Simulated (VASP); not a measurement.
Method: r2SCAN meta-GGA, VASP's PBE PAW potentials (set 64) (plane waves; VASP).

VASP ran on this input.

KPOINTS:
```
Automatic mesh
0
Gamma
10 7 1
0 0 0
```

INCAR:
```
# general
SYSTEM  = Pd(110) slab
PREC    = Normal
ENCUT   = 400   # plane-wave cut-off (eV)
LREAL   = F   # projection in real space or not
LASPH   = T   # aspherical one-centre terms

# electronic loop
EDIFF   = 1E-6   # SCF stop (eV)
NELM    = 100
NELMIN  = 4
ALGO    = Normal   # blocked Davidson
LMAXMIX = 4
LMIXTAU = T

# smearing
ISMEAR  = 1
SIGMA   = 0.1

# functional
METAGGA = R2SCAN

# output
LWAVE   = F
LCHARG  = F
LORBIT  = 11
LVHAR   = T

# other
LDIPOL  = T
IDIPOL  = 3
DIPOL   = 0.5 0.5 0.5
```

File POSCAR:
```
Pd(110) slab
26.1680060
  0.1057835314   0.0000000000   0.0000000000
  0.0000000000   0.1496005253   0.0000000000
  0.0000000000   0.0000000000   0.9999999813
Pd
8
direct
  0.0000000000   0.0000000000   0.3174442720
  0.5000000000   0.5000000000   0.3654452966
  0.0000000000   0.0000000000   0.4202531021
  0.5000000000   0.5000000000   0.4739328253
  0.0000000000   0.0000000000   0.5260671747
  0.5000000000   0.5000000000   0.5797468979
  0.0000000000   0.0000000000   0.6345547034
  0.5000000000   0.5000000000   0.6825557280
```

POTCAR, in this order: Pd (PBE.64 set). Program: vasp_std. Read from the step before: WAVECAR.

The run wrote:

OSZICAR:
```
       N       E                     dE             d eps       ncg     rms          rms(c)
DAV:   1    -0.181165298780E+03   -0.18117E+03   -0.91670E-05  2408   0.656E-02    0.583E-02
DAV:   2    -0.181166956577E+03   -0.16578E-02   -0.66431E-03  2736   0.541E-01    0.481E-01
DAV:   3    -0.181165149244E+03    0.18073E-02   -0.48864E-03  2672   0.478E-01    0.137E-02
DAV:   4    -0.181165208603E+03   -0.59360E-04   -0.68156E-05  2328   0.510E-02    0.637E-03
DAV:   5    -0.181165261982E+03   -0.53379E-04   -0.17801E-05  2312   0.389E-02    0.334E-03
DAV:   6    -0.181165287728E+03   -0.25746E-04   -0.66047E-06  2256   0.237E-02    0.124E-03
DAV:   7    -0.181165284499E+03    0.32287E-05   -0.13148E-06  1632   0.104E-02    0.113E-03
DAV:   8    -0.181165275719E+03    0.87802E-05   -0.78911E-07  1440   0.821E-03    0.100E-03
DAV:   9    -0.181165273133E+03    0.25857E-05   -0.27867E-07  1376   0.457E-03    0.596E-04
DAV:  10    -0.181165272103E+03    0.10302E-05   -0.30630E-07  1368   0.472E-03    0.214E-04
DAV:  11    -0.181165275182E+03   -0.30793E-05   -0.20682E-07  1360   0.397E-03    0.182E-04
DAV:  12    -0.181165273598E+03    0.15843E-05   -0.90667E-08  1344   0.266E-03    0.129E-04
DAV:  13    -0.181165278149E+03   -0.45507E-05   -0.21007E-07  1352   0.416E-03    0.435E-05
DAV:  14    -0.181165275666E+03    0.24825E-05   -0.11546E-07  1328   0.293E-03    0.274E-05
DAV:  15    -0.181165274385E+03    0.12816E-05   -0.14666E-07  1328   0.388E-03    0.388E-05
DAV:  16    -0.181165274487E+03   -0.10221E-06   -0.60465E-08  1328   0.221E-03
   1 F= -.18116527E+03 E0= -.18116375E+03  d E =-.458236E-02
```

**OUTCAR**
```
------------------------ aborting loop because EDIFF is reached ----------------------------------------
  FORCE on cell =-STRESS in cart. coord.  units (eV):
  Direction    XX          YY          ZZ          XY          YZ          ZX
  --------------------------------------------------------------------------------------
  Total       -3.8284971     -2.6315838     -1.1882312      0.0000000      0.0000000      0.0000000
  in kB      -21.6309622    -14.8684164     -6.7134921      0.0000000      0.0000000      0.0000000
  external PRESSURE =     -14.4042902 kB  Pullay stress =       0.0000000 kB
  volume of cell :      283.57
      direct lattice vectors                 reciprocal lattice vectors
     2.768144083  0.000000000  0.000000000     0.361252872  0.000000000  0.000000000
     0.000000000  3.914747445  0.000000000     0.000000000  0.255444320  0.000000000
     0.000000000  0.000000000 26.168005510     0.000000000  0.000000000  0.038214605
 POSITION                                       TOTAL-FORCE (eV/Angst)
 -----------------------------------------------------------------------------------
      0.00000      0.00000      8.30688         0.000000      0.000000      0.052491
      1.38407      1.95737      9.56297         0.000000      0.000000      0.023851
      0.00000      0.00000     10.99719         0.000000      0.000000      0.075368
      1.38407      1.95737     12.40188         0.000000      0.000000     -0.115956
      0.00000      0.00000     13.76613         0.000000      0.000000      0.115956
      1.38407      1.95737     15.17082         0.000000      0.000000     -0.075368
      0.00000      0.00000     16.60503         0.000000      0.000000     -0.023851
      1.38407      1.95737     17.86112         0.000000      0.000000     -0.052491
 -----------------------------------------------------------------------------------
    total drift:                                0.000000      0.000000     -0.000000
  FREE ENERGIE OF THE ION-ELECTRON SYSTEM (eV)
  ---------------------------------------------------
  free  energy   TOTEN  =      -181.1652744867 eV

  energy  without entropy=     -181.1606921280  energy(sigma->0) =     -181.16374703

 total charge

# of ion       s       p       d       tot
------------------------------------------
    1        0.459   0.276   8.574   9.309
    2        0.505   0.418   8.488   9.410
    3        0.499   0.440   8.487   9.427
    4        0.502   0.436   8.498   9.436
    5        0.502   0.436   8.498   9.436
    6        0.499   0.440   8.487   9.427
    7        0.505   0.418   8.488   9.410
    8        0.459   0.276   8.574   9.309
--------------------------------------------------
tot          3.930   3.139  68.094  75.164
```
(Selected blocks of OUTCAR.)

This is a static, non-spin-polarised run. Its electronic loop converged, but the slab isn't fully relaxed: forces of up to 0.116 eV/Å remain.

The cell is a thin slab with vacuum, built from Pd (fcc): (110) face.
